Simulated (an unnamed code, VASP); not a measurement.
## One calculation of B4MoRu, two programs

```
B Mo Ru
1.0
     4.16609    0.00000    0.00000
     0.00000    4.16609    0.00000
     0.00000    0.00000    4.16609
B Mo Ru
4 1 1
Cartesian
  2.9747 2.9747 2.9747
  1.1914 1.1914 2.9747
  1.1914 2.9747 1.1914
  2.9747 1.1914 1.1914
  0.0000 0.0000 0.0000
  2.0830 2.0830 2.0830
```

Alike in both runs: task relaxation of cell and atoms; functional PBE; k mesh 4 × 4 × 4; occupations gaussian, width 0.1 eV; no spin polarisation.

```csv
,VASP,unnamed code
version,VASP 6.6.1,unnamed code
potentials or method,"VASP PAW PBE potentials, release 64 (B, Mo_sv, Ru_pv)","scalar-relativistic, plane waves, PAW"
plane-wave cutoff (eV),600,420
valence electrons in the cell,40,42
```

The unnamed code gave:

```
gap on the k mesh at the Fermi level, each at its own relaxed structure (eV) : none
relaxed volume (Å³/atom)                                                     : 16.41
relaxed cell length with the largest relative difference (Å)                 : 4.618
energy change over the relaxation (meV/atom)                                 : -1843
```

**Question.** Estimate VASP's values.

**Answer.** gap on the k mesh at the Fermi level, each at its own relaxed structure (eV): none; relaxed volume (Å³/atom): 16.44; relaxed cell length with the largest relative difference (Å): 4.620; energy change over the relaxation (meV/atom): -1872.

A gap of «none» marks a metal or a gap that the smearing closes. The two sets of potentials don't hold the same shells in valence.

Caveats: the k mesh is coarse (spacing up to 0.38 Å⁻¹), so the values aren't converged; the volume moved by over 15 % (VASP).

Run times:

|  | VASP | unnamed code |
| --- | --- | --- |
| wall time | not given | 22 s |
| run on | 1 core | 1 thread |
| processor | Intel Xeon 6975P-C (Granite Rapids) | Arm Neoverse V1 |
| launch command | `mpirun -np 1 vasp_std > vasp.out` | `dft run input.yaml --threads 1 --pin off --max-ram 2560MiB --backend cpu --events-out ev --progress --plain --runs-dir out` |

Each run was timed once on a shared host, so it is rough. The unnamed code's time covers its whole relaxation, of 8 steps. The unnamed code was a development build. These times show the scale of the cost.
